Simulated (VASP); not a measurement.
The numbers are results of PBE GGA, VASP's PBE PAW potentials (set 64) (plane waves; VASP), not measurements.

The input files of a VASP run:

### INCAR
```
ALGO  =  Normal
EDIFF  =  1E-6
EDIFFG  =  -0.02
ENCUT  =  400
GGA  =  PE
IBRION  =  2
ISIF  =  3
ISMEAR  =  0
LASPH  =  .TRUE.
LCHARG  =  .FALSE.
LREAL  =  .FALSE.
LWAVE  =  .FALSE.
NELM  =  100
NSW  =  60
PREC  =  Accurate
SIGMA  =  0.05
SYSTEM  =  Mg2Si
```

**KPOINTS**
```
Automatic mesh
0
Gamma
6 6 6
0 0 0
```

File POSCAR:
```
Mg2Si
1
    0.0000000000     3.1750000000     3.1750000000
    3.1750000000     0.0000000000     3.1750000000
    3.1750000000     3.1750000000     0.0000000000
Mg Si
2 1
Direct
  0.2500000000   0.2500000000   0.2500000000
  0.7500000000   0.7500000000   0.7500000000
  0.0000000000   0.0000000000   0.0000000000
```

POTCAR, in this order: Mg Si (PBE.64 set). Program: vasp_std.

The resulting files:

**OSZICAR**
```
       N       E                     dE             d eps       ncg     rms          rms(c)
DAV:   1     0.259529595460E+01    0.25953E+01   -0.24635E+03   256   0.591E+02
DAV:   2    -0.923463362070E+01   -0.11830E+02   -0.11269E+02   360   0.598E+01
DAV:   3    -0.945800875592E+01   -0.22338E+00   -0.22338E+00   280   0.935E+00
DAV:   4    -0.945910762697E+01   -0.10989E-02   -0.10989E-02   432   0.792E-01
DAV:   5    -0.945910850240E+01   -0.87542E-06   -0.87537E-06   304   0.187E-02    0.351E+00
DAV:   6    -0.896514376549E+01    0.49396E+00   -0.12353E+00   296   0.463E+00    0.198E+00
DAV:   7    -0.889546495325E+01    0.69679E-01   -0.40301E-01   304   0.285E+00    0.914E-01
DAV:   8    -0.889540587334E+01    0.59080E-04   -0.10937E-02   288   0.772E-01    0.223E-01
DAV:   9    -0.889540797775E+01   -0.21044E-05   -0.13403E-04   376   0.890E-02    0.161E-01
DAV:  10    -0.889549400611E+01   -0.86028E-04   -0.20002E-04   264   0.825E-02    0.677E-02
DAV:  11    -0.889548887146E+01    0.51346E-05   -0.73028E-06   336   0.149E-02    0.382E-02
DAV:  12    -0.889548694288E+01    0.19286E-05   -0.12983E-05   256   0.168E-02    0.483E-03
DAV:  13    -0.889548701449E+01   -0.71611E-07   -0.36319E-07   192   0.411E-03
   1 F= -.88954870E+01 E0= -.88954800E+01  d E =-.889549E+01
       N       E                     dE             d eps       ncg     rms          rms(c)
DAV:   1    -0.889583395481E+01   -0.34701E-03   -0.38016E-03   304   0.342E-01    0.519E-02
DAV:   2    -0.889571697598E+01    0.11698E-03   -0.32128E-04   272   0.855E-02    0.266E-02
DAV:   3    -0.889569424464E+01    0.22731E-04   -0.10292E-04   296   0.451E-02    0.586E-03
DAV:   4    -0.889569213715E+01    0.21075E-05   -0.24301E-06   256   0.115E-02    0.403E-03
DAV:   5    -0.889569065108E+01    0.14861E-05   -0.17226E-07   128   0.363E-03    0.118E-03
DAV:   6    -0.889569071130E+01   -0.60211E-07   -0.16442E-08   128   0.107E-03
   2 F= -.88956907E+01 E0= -.88956851E+01  d E =-.203697E-03
```

**OUTCAR**
```
------------------------ aborting loop because EDIFF is reached ----------------------------------------
  FORCE on cell =-STRESS in cart. coord.  units (eV):
  Direction    XX          YY          ZZ          XY          YZ          ZX
  --------------------------------------------------------------------------------------
  Total       -0.0076838     -0.0076838     -0.0076838      0.0000000     -0.0000000      0.0000000
  in kB       -0.1914183     -0.1914183     -0.1914183      0.0000000     -0.0000000      0.0000000
  external PRESSURE =      -0.1914183 kB  Pullay stress =       0.0000000 kB
  volume of cell :       64.31
      direct lattice vectors                 reciprocal lattice vectors
     0.000000000  3.179973835  3.179973835    -0.157233998  0.157233998  0.157233998
     3.179973835 -0.000000000  3.179973835     0.157233998 -0.157233998  0.157233998
     3.179973835  3.179973835  0.000000000     0.157233998  0.157233998 -0.157233998
  FREE ENERGIE OF THE ION-ELECTRON SYSTEM (eV)
  ---------------------------------------------------
  free  energy   TOTEN  =        -8.8956907113 eV

  energy  without entropy=       -8.8956794345  energy(sigma->0) =       -8.89568507

 reached required accuracy - stopping structural energy minimisation
```
(Selected blocks of OUTCAR.)

CONTCAR:
```
Mg2Si
   1.00000000000000
     0.0000000000000000    3.1799738354115346    3.1799738354115346
     3.1799738354115346   -0.0000000000000000    3.1799738354115346
     3.1799738354115346    3.1799738354115346    0.0000000000000000
  Mg              Si
     2     1
Direct
     0.2500000000000000    0.2500000000000000    0.2500000000000000
     0.7500000000000000    0.7500000000000000    0.7500000000000000
     1.0000000000000000    0.0000000000000000    1.0000000000000000
```

File OUTCAR:
```
 val. band max:        3.5784677198   @ k =   0.0000   0.0000   0.0000

 cond. band min:       3.7844080262   @ k =   0.5000   0.5000   0.0000


 Fermi energy:         3.6814378282

 k-point     1 :       0.0000    0.0000    0.0000
  band No.  band energies     occupation
      1      -5.5154      2.00000
      2       3.5785      1.99641
      3       3.5785      1.99641
      4       3.5785      1.99641
      5       5.4286      0.00000
      6       6.1347      0.00000
      7       6.1347      0.00000
      8       6.1347      0.00000

 k-point     2 :       0.1667    0.0000    0.0000
  band No.  band energies     occupation
      1      -5.2694      2.00000
      2       1.8764      2.00000
      3       3.3318      2.00000
      4       3.3318      2.00000
      5       5.4847      0.00000
      6       6.5375      0.00000
      7       6.5375      0.00000
      8       7.3759      0.00000

 k-point     3 :       0.3333    0.0000    0.0000
  band No.  band energies     occupation
      1      -4.6136      2.00000
      2      -0.1632      2.00000
      3       3.0007      2.00000
      4       3.0007      2.00000
      5       5.0010      0.00000
      6       6.3864      0.00000
      7       6.3864      0.00000
      8       8.7774      0.00000

 k-point     4 :       0.5000    0.0000    0.0000
  band No.  band energies     occupation
      1      -4.0962      2.00000
      2      -1.1679      2.00000
      3       2.8781      2.00000
      4       2.8781      2.00000
      5       4.8188      0.00000
      6       6.1245      0.00000
      7       6.1245      0.00000
      8       8.5747      0.00000

 k-point     5 :       0.1667    0.1667    0.0000
  band No.  band energies     occupation
      1      -5.1866      2.00000
      2       2.1139      2.00000
      3       2.8152      2.00000
      4       2.8152      2.00000
      5       5.3353      0.00000
      6       6.3190      0.00000
      7       7.3476      0.00000
...
```

The compound is Mg2Si in the antifluorite structure. This run relaxes it. Symmetry was kept, so distortions that lower it aren't found. The start is the result of an earlier pass.
